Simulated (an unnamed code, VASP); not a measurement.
**Cross-check of AlN between VASP and the unnamed code**

Aim: how closely do two programs agree when they are given the same cell, functional and k mesh? The cell is generated by rule, not measured, and may not be a known phase. Of the first pair: The structure shown is the start of the unnamed-code relaxation below; VASP solves that cell, so the two are compared at the walk's first step.

Method: plane waves, with VASP 6.6.1 beside it; PBEsol, in the unnamed code.

### 1. The structure

The structure is trigonal, space group R3m (No. 160). The conventional cell has a = 3.217 Å, b = 3.217 Å, c = 7.440 Å, α = 90.00°, β = 90.00°, γ = 120.00°. Nearest to Al lie 4 N at 1.86 to 1.96 Å. N has 4 Al at 1.86 to 1.96 Å nearest. Farther neighbours and most contacts between anions are not listed.

### 2. The unnamed code: relaxation, PBEsol

The unnamed code runs on its default PAW (the set named soft_2) files.

The two programs are compared at the cell with which this relaxation starts, whose forces are those of its first step.

input.yaml

```yaml
crystal:
  lattice:
    - [3.217, 0.0, 0.0]
    - [-1.6085, 2.786003724, 0.0]
    - [0.0, 0.0, 7.4397340888]
  atoms:
    - { symbol: Al, position: [0.0, 0.0, 0.0] }
    - { symbol: "N", position: [0.0, 0.0, 0.25] }
    - { symbol: Al, position: [0.3333333333, 0.6666666667, 0.3333333333] }
    - { symbol: "N", position: [0.3333333333, 0.6666666667, 0.5833333333] }
    - { symbol: Al, position: [0.6666666667, 0.3333333333, 0.6666666667] }
    - { symbol: "N", position: [0.6666666667, 0.3333333333, 0.9166666667] }
kpoints:
  mp_grid: { grid: [8, 8, 4] }
scf:
  occupations: { method: fixed }
  max_iter: 120
hamiltonian:
  xc: pbesol
output: {}
relax:
  f_tol: 0.01
  max_steps: 40
  cell: { fix: [a, b, angles] }
```

Run with:

```console
dft run input.yaml --threads 4 --pin off --max-ram 16384MiB --backend cpu --events-out ev --progress --plain --runs-dir out
```

Numbers of over 12 decimals in the logs are rounded to 6 here.

The program printed:

```text
Engine: dft, aarch64-unknown-linux-gnu
Pseudopotentials: kind: paw
Pseudopotential: Al, paw, valence charge 3, recommended cutoff 420 eV (normal), Al.paw
Pseudopotential: N, paw, valence charge 5, recommended cutoff 420 eV (normal), N.paw
Functional definition: PBEsol
  exchange = pbesol_x
  correlation = pbesol_c
Crystal: 6 atoms, lattice volume = 66.679 Å³
Basis set: ecut = 420 eV, 1345 PW (Γ), exchange–correlation on 48×48×100 points (8 copies of the dense FFT grid, shifted against one another)
Bands: 18, of which v1, the nominal top of the filled ones, is band 12 counted from 1 (11 counted from 0)
Symmetry: 18 space group operations
Space group: R3m (ITA 160), of the structure as read, at distance tolerance 4.1e-5 Å
k-points: 35 of 256 (time reversal used)
Non-local potential: Al, projectors of the file, l = 0: 2, l = 1: 2, l = 2: 1
Non-local potential: N, projectors of the file, l = 0: 2, l = 1: 2, l = 2: 1
PAW form: soft (Blöchl's): semilocal exchange-correlation on the pseudo side does not see the compensation charge
PAW frozen core: Al, regenerated for the run's functional, and the local potential with it (the file was generated under x = pbe(κ = 0.804, μ = 0.219515), c = pbe(β = 0.066725))
PAW frozen core: N, regenerated for the run's functional, and the local potential with it (the file was generated under x = pbe(κ = 0.804, μ = 0.219515), c = pbe(β = 0.066725))
PAW one-centre angular grid: Al, 110 points (default); XC on 64 Gauss nodes
PAW one-centre angular grid: N, 110 points (default); XC on 64 Gauss nodes
Initial density: superposition of atomic densities (neutral atoms: chi_scale 0, normalization atom), corrected by the library's trained network
Initial wavefunctions: pseudopotential atomic-orbital guess
Functional: x = pbesol(κ = 0.804, μ = 0.123457), c = pbesol(β = 0.046)
SCF iter   1: F=—  HF=-2717.456336 eV  |F-HF|=—  |Δ(HF+E_count)|=         —  Δρ=9.78e-3  dr2=6.93e-2  ethr=1.77e-3  ⟨swp⟩=4.8  Hψ=3008  notcnv=0  defer=130
preconditioner: auto → none  [insulator: Δε(μ)=2.825 eV  Ē_g=12.489 eV  n_scr=10 (ndim 8)  ℏωp=22.3 eV  f_vac=0.000  ε∞_Penn≈4.2]
SCF iter   2: F=—  HF=-2717.440374 eV  |F-HF|=—  |Δ(HF+E_count)|=   1.60e-2  Δρ=4.58e-3  dr2=1.16e-2  ethr=2.89e-4  ⟨swp⟩=2.5  Hψ=1332  notcnv=0  defer=135
SCF iter   3: F=—  HF=-2717.436896 eV  |F-HF|=—  |Δ(HF+E_count)|=   3.48e-3  Δρ=6.05e-4  dr2=1.66e-4  ethr=4.83e-5  ⟨swp⟩=2.0  Hψ=971  notcnv=0  defer=100
automatic band count: iteration 3 solves 17 bands in place of 18: the levels show a gap, and the empty bands left out lie too high to hold charge; the band table lists the bands solved (type scf.n_extra_bands for more)
SCF iter   4: F=—  HF=-2717.436884 eV  |F-HF|=—  |Δ(HF+E_count)|=   1.18e-5  Δρ=7.32e-5  dr2=1.35e-6  ethr=6.93e-7  ⟨swp⟩=2.6  Hψ=1019  notcnv=0  defer=86
SCF iter   5: F=—  HF=-2717.436863 eV  |F-HF|=—  |Δ(HF+E_count)|=   2.11e-5  Δρ=1.47e-5  dr2=5.84e-8  ethr=5.61e-9  ⟨swp⟩=2.0  Hψ=986  notcnv=0  defer=27
SCF iter   6: F=-2717.436863 eV  HF=-2717.436863 eV  |F-HF|=1.18e-11  |Δ(HF+E_count)|=   1.84e-8  Δρ=9.60e-7  dr2=3.19e-10  ethr=2.43e-10  ⟨swp⟩=2.0  Hψ=2126  notcnv=0
SCF 1 converged in 6 iterations: F = -2717.436863 eV  dr2 = 3.19e-10
  greatest PAW one-centre occupation: 0.783 electrons in one spin orbital (limit 2), on the N atom at site 5 (counted from 0), in its partial waves of l = 0
relax step   1: F+E_penalty+E_count = -2717.43686307 eV  Δ(F+E_penalty+E_count) = +0.000e0 eV  max|allowed force component| = 5.467e-1 eV/Å  Δτ_max = 0.0000 Å  P = -9.569 GPa  Ω = 66.679 Å³  fix = [a, b, alpha, beta, gamma]  reactions: a -17.054, b -17.054 GPa  (6 SCF iters, dr2 threshold 1.00e-7 eV, accepted)
[...]
relax step   2: F+E_penalty+E_count = -2717.45228636 eV  Δ(F+E_penalty+E_count) = -1.542e-2 eV  max|allowed force component| = 3.791e-1 eV/Å  Δτ_max = 0.0045 Å  P = -10.116 GPa  Ω = 66.803 Å³  energy of the carried Pulay correction = -3.739e-4 eV  fix = [a, b, alpha, beta, gamma]  reactions: a -16.938, b -16.938 GPa  (4 SCF iters, dr2 threshold 6.00e-7 eV, accepted)
[...]
relax step   3: F+E_penalty+E_count = -2717.46722488 eV  Δ(F+E_penalty+E_count) = -1.494e-2 eV  max|allowed force component| = 2.793e-2 eV/Å  Δτ_max = 0.0115 Å  P = -10.821 GPa  Ω = 66.920 Å³  energy of the carried Pulay correction = -7.278e-4 eV  fix = [a, b, alpha, beta, gamma]  reactions: a -16.528, b -16.528 GPa  (5 SCF iters, dr2 threshold 6.00e-7 eV, accepted)
[...]
relax step   4: F+E_penalty+E_count = -2717.46718178 eV  Δ(F+E_penalty+E_count) = +4.310e-5 eV  max|allowed force component| = 5.490e-4 eV/Å  Δτ_max = 0.0006 Å  P = -11.033 GPa  Ω = 66.995 Å³  energy of the carried Pulay correction = -9.555e-4 eV  fix = [a, b, alpha, beta, gamma]  reactions: a -16.544, b -16.544 GPa  (4 SCF iters, dr2 threshold 6.00e-7 eV, accepted)
[...]
relax step   5: F+E_penalty+E_count = -2717.46825366 eV  Δ(F+E_penalty+E_count) = -1.072e-3 eV  max|allowed force component| = 6.548e-4 eV/Å  Δτ_max = 0.0000 Å  P = -11.005 GPa  Ω = 66.995 Å³  fix = [a, b, alpha, beta, gamma]  reactions: a -16.531, b -16.531 GPa  stress off target by 4.79e-2 GPa on what of the cell is left free  SCF on the basis re-selected at this cell (its energy is not comparable with the rows above)  (5 SCF iters)
basis re-selected at this cell: Δ(F+E_penalty+E_count) = -1.072e-3 eV, ΔP = +0.028 GPa vs the last step (what re-selecting the basis moved, of the pressure what is left beyond the Pulay correction that the steps carried, after the strain that the cell walked since its last selection, with what the two solves' SCF thresholds leave and, on support functions, any second-order correction that the steps lacked; it is no m [...]
SCF converged after 5 iterations
Free energy (F): -2717.468254 eV
Harris-Foulkes:  -2717.468254 eV  (|F-HF|=2.27e-11)
Internal energy: -2717.468254 eV  (E = F + TS)
E sigma→0 (E₀):  -2717.468254 eV
Fermi energy:    6.425863 eV
--- Per-component energies (eV) ---
  E_band       = 29.929940
  E_kinetic    = 467.470203
  E_local      = -683.942697  (includes V_loc(G=0)·N_el)
  E_nonlocal   = 165.391103
  E_hartree    = 234.224858
  E_xc         = -299.341285
  E_vxc        = -318.910608  (∫ρ·V_xc dr)
  E_paw        = -1731.928826  (= ΣΔE_a)
  E_vpaw       = -68.528037  (= ΣTr[D̂ρ^β])
  E_aug_tail   = 0.000281  (compensation charges beyond the density's cutoff)
  E_ewald      = -869.483606
  E_core_change = 0.141714  (= ΣΔE_core)
  E_smearing   = -0.000000  (= −TS)
  E_closure    = -0.000000  (closes the sum)
  Σ components = -2717.468254   (vs F -2717.468254, Δ=0.00e0)
--- Forces (eV/Å), atoms counted from 1 ---
  atom   1  Al    -0.00000000    -0.00000000     0.00065466
  atom   2  N      0.00000000     0.00000000    -0.00065492
  atom   3  Al    -0.00000000    -0.00000000     0.00065466
  atom   4  N      0.00000000     0.00000000    -0.00065492
  atom   5  Al    -0.00000000    -0.00000000     0.00065466
  atom   6  N     -0.00000000     0.00000000    -0.00065492
  max |Σ_I F_I| component: 8.02e-7 eV/Å
--- Stress (GPa, compression-positive) ---
      -16.531223       0.000000      -0.000000
        0.000000     -16.531223       0.000000
       -0.000000       0.000000       0.047867
  P = ⅓ Tr σ = -11.0049 GPa (-110.049 kbar)
--- Relaxed structure (4 steps of the walk, 4 accepted, 1 SCFs on fresh bases) ---
  F+E_penalty+E_count = -2717.46825366 eV   max|allowed force component| = 6.548e-4 eV/Å   (the final SCF, on the basis selected at the relaxed cell)
  cell:  # Å, volume = 66.9949 Å³
    - [3.217000, 0, 0]
    - [-1.608500, 2.786004, 0]
    - [0, 0, 7.474966]
  atoms:
    - { symbol: Al, position: [-6.595814450782942e-19, 0, -0.00222476] }
    - { symbol: N, position: [6.595814450782942e-19, 0, 0.252225] }
    - { symbol: Al, position: [0.333333, 0.666667, 0.331109] }
    - { symbol: N, position: [0.333333, 0.666667, 0.585558] }
    - { symbol: Al, position: [0.666667, 0.333333, 0.664442] }
    - { symbol: N, position: [0.666667, 0.333333, 0.918891] }
```

Wall time 3.4 s (4 threads of Arm Neoverse V2, shared host); peak memory 0.38 GiB.

Reading the cycles: dr2 is the Hartree energy of the density residual (eV), the measure of convergence; HF is the Harris–Foulkes estimate of the energy, which meets the free energy F at convergence.

### 3. VASP: single point, PBEsol, start cell, pair 1

The same cell, functional and mesh now go to VASP, with its own data sets.

Lines of VASP's logs that name or quote its potential files are left out.

INCAR

```
SYSTEM = AlN
PREC = Accurate
ENCUT = 520
EDIFF = 1E-06
NELM = 120
ISMEAR = 0
SIGMA = 0.01
LREAL = .FALSE.
ALGO = Normal
GGA = PS
NBANDS = 18
LORBIT = 11
LWAVE = .FALSE.
LCHARG = .FALSE.
ISIF = 2
LASPH = .TRUE.
GGA_COMPAT = .FALSE.
EFERMI = MIDGAP
KPAR = 2
```

POSCAR

```
AlN
1.0
    3.2170000000      0.0000000000      0.0000000000
   -1.6085000000      2.7860040000      0.0000000000
    0.0000000000      0.0000000000      7.4397340000
Al N
3 3
Direct
    1.0000000000      1.0000000000      0.0000000000
    0.3333333333      0.6666666667      0.3333333333
    0.6666666667      0.3333333333      0.6666666667
    1.0000000000      1.0000000000      0.2500000224
    0.3333333333      0.6666666667      0.5833333557
    0.6666666667      0.3333333333      0.9166666891
```

KPOINTS

```
Automatic mesh
0
Gamma
8 8 4
0 0 0
```

Potentials, in the order of the species: Al and N (PBE family, release 64).

Run with:

```console
mpirun -np 2 vasp_std
```

The program printed:

```text
[banner, memory and clock lines left out]
running    2 mpi-ranks, on    1 nodes
 distrk:  each k-point on    1 cores,    2 groups
 distr:  one band on    1 cores,    1 groups

 POSCAR found type information on POSCAR AlN
 POSCAR found :  2 types and       6 ions
|                                                                             |
|               ----> ADVICE to this user running VASP <----                  |
|                                                                             |
|     You enforced a specific xc type in the INCAR file but a different       |
|     [... a line on the potential file left out ...]
|     I HOPE YOU KNOW WHAT YOU ARE DOING!                                     |
|                                                                             |

 LDA part: xc-table for (Slater+PW92), standard interpolation
 POSCAR, INCAR and KPOINTS ok, starting setup
 FFT: planning ... GRIDC
 FFT: planning ... GRID_SOFT
 FFT: planning ... GRID
 WAVECAR not read
 entering main loop
       N       E                     dE             d eps       ncg     rms          rms(c)
DAV:   1     0.804293686841E+02    0.80429E+02   -0.11115E+04  1260   0.116E+03
DAV:   2    -0.461509998526E+02   -0.12658E+03   -0.12237E+03  1610   0.233E+02
DAV:   3    -0.529029594528E+02   -0.67520E+01   -0.67339E+01  1652   0.599E+01
DAV:   4    -0.529513740663E+02   -0.48415E-01   -0.48393E-01  1696   0.556E+00
DAV:   5    -0.529519601196E+02   -0.58605E-03   -0.58597E-03  1688   0.574E-01    0.139E+01
DAV:   6    -0.466282342930E+02    0.63237E+01   -0.25678E+01  1566   0.294E+01    0.510E+00
DAV:   7    -0.465881697431E+02    0.40065E-01   -0.68056E-01  1420   0.521E+00    0.340E+00
DAV:   8    -0.465328818827E+02    0.55288E-01   -0.11138E-01  1396   0.283E+00    0.481E-01
DAV:   9    -0.465280323253E+02    0.48496E-02   -0.19615E-02  1588   0.826E-01    0.278E-01
DAV:  10    -0.465284566665E+02   -0.42434E-03   -0.22145E-03  1598   0.300E-01    0.175E-01
DAV:  11    -0.465283220334E+02    0.13463E-03   -0.44220E-04  1462   0.137E-01    0.294E-02
DAV:  12    -0.465283230532E+02   -0.10199E-05   -0.13588E-05  1610   0.286E-02    0.127E-02
DAV:  13    -0.465283218671E+02    0.11862E-05   -0.30870E-06  1292   0.118E-02    0.267E-03
DAV:  14    -0.465283217537E+02    0.11337E-06   -0.37559E-07   718   0.455E-03
   1 F= -.46528322E+02 E0= -.46528322E+02  d E =0.000000E+00
```

Hardware: 2 MPI ranks of Intel Xeon Platinum 8559C (Emerald Rapids), shared host.

(Continued in part 2 of 2.)

[Lines on the potential files, build, host, timing and source positions are cut from VASP's logs without a mark.]

[Logs are printed without paths, hosts, clocks, repeated set-up lines and the standing remarks that a program may print on its own settings, such as how far it seeks lower states.]

[Hosts, paths, dates, database ids (printed as entryN), source tags and the programs' standing remarks are cut or masked in the printed files.]

[VASP runs that did not converge can be left out without a line of their own.]
